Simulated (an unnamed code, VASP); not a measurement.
# Ru (twin(10-11) boundary in hcp Ru) in two plane-wave programs, part 3 of 3

Aim: how closely do two programs agree when they are given the same cell, functional and k mesh? Of the first pair: The structure shown is the start of the unnamed-code relaxation below; VASP solves that cell, so the two are compared at the walk's first step.

VASP 6.6.1 and the unnamed code.

So far. Step 4 (Differences): The forces differ by 2.0 meV/Å r.m.s., which is 0.5 % of the r.m.s. force of 0.377 eV/Å (both taken over all components).

**5. The unnamed code: relaxation, PBE**

This run makes the geometry at which the two programs are then compared.

The structure compared here is the end of the unnamed-code relaxation.

This is the run of step 2 again, met here at its other cell.

**6. VASP: single point, PBE, relaxed atoms in a fixed cell, pair 2**

The same cell, functional, mesh and smearing now go to VASP, with its own data sets.

Input file INCAR:

```
SYSTEM = Ru
PREC = Accurate
ENCUT = 400
EDIFF = 1E-06
NELM = 120
ISMEAR = -1
SIGMA = 0.1
LREAL = .FALSE.
ALGO = Normal
GGA = PE
NBANDS = 173
LASPH = .TRUE.
LORBIT = 11
LWAVE = .FALSE.
LCHARG = .FALSE.
ISIF = 2
GGA_COMPAT = .FALSE.
KPAR = 4
```

Input file POSCAR:

```
Ru
1.0
    5.0651773167      0.0000000000      0.0000000000
    0.7227144463      2.6074963987      0.0000000000
    0.0000000000      0.0000000000     30.1856688041
Ru
20
Direct
    0.6718649080      0.4557342127      0.1656415179
    0.1334538702      0.7249397316      0.1769913154
    0.4413986810      0.0709673262      0.2337403030
    0.9029876432      0.3401728451      0.2450901005
    0.2091550047      0.6870891643      0.3030402332
    0.6710794980      0.9561269177      0.3136754587
    0.9772233693      0.3030549820      0.3704329062
    0.4475292744      0.5679020295      0.3836542440
    0.7421487893      0.9205922720      0.4467912880
    0.2025173106      0.1904080114      0.4466019916
    0.4474088416      0.5679622459      0.5098027541
    0.9769545437      0.3031893948      0.5227181707
    0.6707267817      0.9563032758      0.5796062956
    0.2085171284      0.6874081025      0.5904687996
    0.9018577745      0.3407377794      0.6476837957
    0.4401303627      0.0716014853      0.6592265629
    0.1348625698      0.7242353818      0.7175985506
    0.6750494143      0.4541419595      0.7282791623
    0.3611639392      0.1110846971      0.7839289836
    0.9053731073      0.8389801130      0.7933541889
```

Input file KPOINTS:

```
Automatic mesh
0
Gamma
9 9 1
0 0 0
```

PAW data sets: Ru_pv (PBE family, release 64).

Command:

```
$ mpirun -np 4 vasp_std
```

Log:

```text
[banner, memory and clock lines left out]
running    4 mpi-ranks, on    1 nodes
[...]
[... a notice as in an earlier step ...]

 LDA part: xc-table for (Slater+PW92), standard interpolation
 POSCAR, INCAR and KPOINTS ok, starting setup
[...]
entering main loop
       N       E                     dE             d eps       ncg     rms          rms(c)
DAV:   1     0.317081042784E+04    0.31708E+04   -0.15353E+05  9746   0.142E+03
DAV:   2    -0.623915462461E+02   -0.32332E+04   -0.31147E+04  9137   0.491E+02
DAV:   3    -0.187612749925E+03   -0.12522E+03   -0.11647E+03 10390   0.953E+01
DAV:   4    -0.192862060304E+03   -0.52493E+01   -0.51115E+01 10596   0.148E+01
[...]
DAV:  43    -0.179611786134E+03   -0.46163E-05   -0.10228E-06  5380   0.381E-03    0.289E-03
DAV:  44    -0.179611787810E+03   -0.16752E-05   -0.40874E-07  5210   0.184E-03    0.256E-03
DAV:  45    -0.179611788122E+03   -0.31234E-06   -0.78990E-08  4779   0.109E-03
   1 F= -.17961179E+03 E0= -.17927670E+03  d E =-.670171E+00
```

From OUTCAR (step 6):

```text
  Total       -2.7821688     -2.7917414     -4.1304199     -0.0028740      0.0316247     -0.1140993
  in kB      -11.1808518    -11.2193217    -16.5991409     -0.0115499      0.1270919     -0.4585368
  external PRESSURE =     -12.9997715 kB  Pullay stress =       0.0000000 kB

 POSITION                                       TOTAL-FORCE (eV/Angst)
 -----------------------------------------------------------------------------------
      3.73248      1.18833      5.00000         0.140412     -0.038918      0.897257
      1.19989      1.89028      5.34260        -0.161820      0.044851      0.249298
      2.28705      0.18505      7.05561         0.189517     -0.052528     -0.438267
      4.81964      0.88700      7.39821        -0.166197      0.046064     -0.726198
      1.55598      1.79158      9.14747        -0.002522      0.000699     -0.000081
      4.09014      2.49310      9.46850        -0.000738      0.000205     -0.001167
      5.16883      0.79021     11.18177         0.004812     -0.001334      0.000943
      2.67725      1.48080     11.58086         0.000895     -0.000248      0.003948
      4.42444      2.40044     13.48669        -0.005298      0.001468      0.001905
      1.16340      0.49649     13.48098         0.005296     -0.001468      0.005977
      2.67668      1.48096     15.38874        -0.000284      0.000079      0.005909
      5.16757      0.79057     15.77860        -0.004498      0.001247     -0.005564
      4.08848      2.49356     17.49580        -0.005359      0.001485     -0.006311
      1.55298      1.79241     17.82370         0.002034     -0.000564     -0.001493
[...]
-----------------------------------------------------------------------------------
    total drift:                               -0.000645      0.000290      0.000743

  FREE ENERGIE OF THE ION-ELECTRON SYSTEM (eV)
  ---------------------------------------------------
  free  energy   TOTEN  =      -179.6117881219 eV

  energy  without entropy=     -178.9416176001  energy(sigma->0) =     -179.27670286

[... 2 parts as in an earlier step ...]

[... 1 further part left out ...]
[key lines of the parts left out:]
E-fermi :   7.2200
```

**7. Side by side**

What differs besides the data sets and the points named for the pairs above, as far as they apply: the data sets hold 320 valence electrons in the unnamed code (on its PAW soft_1 files) and 280 in VASP. Total energies have different zeros and are not compared.

Forces on 7 of the 20 atoms, those with the largest forces and the largest differences (eV/Å; atoms numbered as in POSCAR):

```csv
atom,"unnamed code x, y, z","VASP x, y, z"
Ru1,"0.141, -0.039, 0.904","0.140, -0.039, 0.897"
Ru2,"-0.163, 0.045, 0.255","-0.162, 0.045, 0.249"
Ru3,"0.189, -0.052, -0.437","0.190, -0.053, -0.438"
Ru4,"-0.167, 0.046, -0.726","-0.166, 0.046, -0.726"
Ru17,"0.010, -0.003, -0.019","0.014, -0.004, -0.025"
Ru19,"-0.006, 0.002, -0.009","-0.002, 0.001, -0.002"
Ru20,"-0.006, 0.002, 0.023","-0.010, 0.003, 0.037"
```

The forces differ by 2.8 meV/Å r.m.s., which is 1.6 % of the r.m.s. force of 0.169 eV/Å (both taken over all components).

**8. Results**

```
r.m.s. force difference (single point, PBE, start cell, pair 1)                    : 0.53 % of the r.m.s. force
r.m.s. force difference (single point, PBE, relaxed atoms in a fixed cell, pair 2) : 2.8 meV/Å
```

In words: The r.m.s. force difference is 2.8 meV/Å (single point, PBE, relaxed atoms in a fixed cell, pair 2), within the 12 meV/Å picked in this series as the mark of a large difference. The data sets hold unlike numbers of valence electrons (320 in the unnamed code and 280 in VASP), so part of the differences may come from the potentials. How closely two codes agree says nothing of how well the functional describes the real material.

[Lines on the potential files, build, host, timing and source positions are cut from VASP's logs without a mark.]

[Logs are printed without paths, hosts, clocks, repeated set-up lines and the standing remarks that a program may print on its own settings, such as how far it seeks lower states.]

[Hosts, paths, dates, database ids (printed as entryN), source tags and the programs' standing remarks are cut or masked in the printed files.]

[VASP runs that did not converge can be left out without a line of their own.]
